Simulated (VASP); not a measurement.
All values below come from PBE GGA, VASP's PBE PAW potentials (set 64) (plane waves; VASP).

The input files of a VASP run:

**KPOINTS**
```
kpoints
0
Gamma
10 10 10
0 0 0
```

### POSCAR
```
Ge
1
    0.0000000000     2.8743122363     2.8743122363
    2.8743122363     0.0000000000     2.8743122363
    2.8743122363     2.8743122363     0.0000000000
Ge
2
Direct
  0.0260931986  -0.0260931986   0.0260931986
  0.2500000000   0.2500000000   0.2500000000
```

**INCAR**
```
SYSTEM = Ge
PREC = Accurate; ENCUT = 480; LREAL = .FALSE.
LASPH = .TRUE.
EDIFF = 1E-7; NELM = 100; ALGO = Normal
LMAXMIX = 4
ISMEAR = 1; SIGMA = 0.1
GGA = PE
ISIF = 2
LWAVE = .FALSE.; LCHARG = .FALSE.
```

POTCAR, in this order: Ge_d (PBE.64 set). Program: vasp_std.

Question: Estimate the energy per atom (σ→0), largest force, band gap (on the k-mesh).

Answer: 
The energy per atom (σ→0) is -430.4 kJ/mol-atom and the band gap (on the k-mesh) is none (metal, semimetal or under 0.01 eV). The largest force comes out as 1.483 eV/Å.

**OSZICAR**
```
...
DAV:   7    -0.892006762784E+01    0.28670E-01   -0.53796E-02  6336   0.263E+00    0.159E-01
DAV:   8    -0.892184946260E+01   -0.17818E-02   -0.83298E-03  7440   0.157E+00    0.689E-02
DAV:   9    -0.892179658658E+01    0.52876E-04   -0.28920E-04  7944   0.334E-01    0.242E-02
DAV:  10    -0.892182292387E+01   -0.26337E-04   -0.17308E-04  7228   0.228E-01    0.584E-03
DAV:  11    -0.892182433808E+01   -0.14142E-05   -0.15991E-05  7606   0.714E-02    0.269E-03
DAV:  12    -0.892182477823E+01   -0.44015E-06   -0.11337E-06  6672   0.143E-02    0.437E-04
DAV:  13    -0.892182474352E+01    0.34709E-07   -0.43854E-08  4444   0.258E-03
   1 F= -.89218247E+01 E0= -.89218102E+01  d E =-.436554E-04
```

The compound is Ge in the diamond structure. This cell was strained or had an atom moved on purpose.
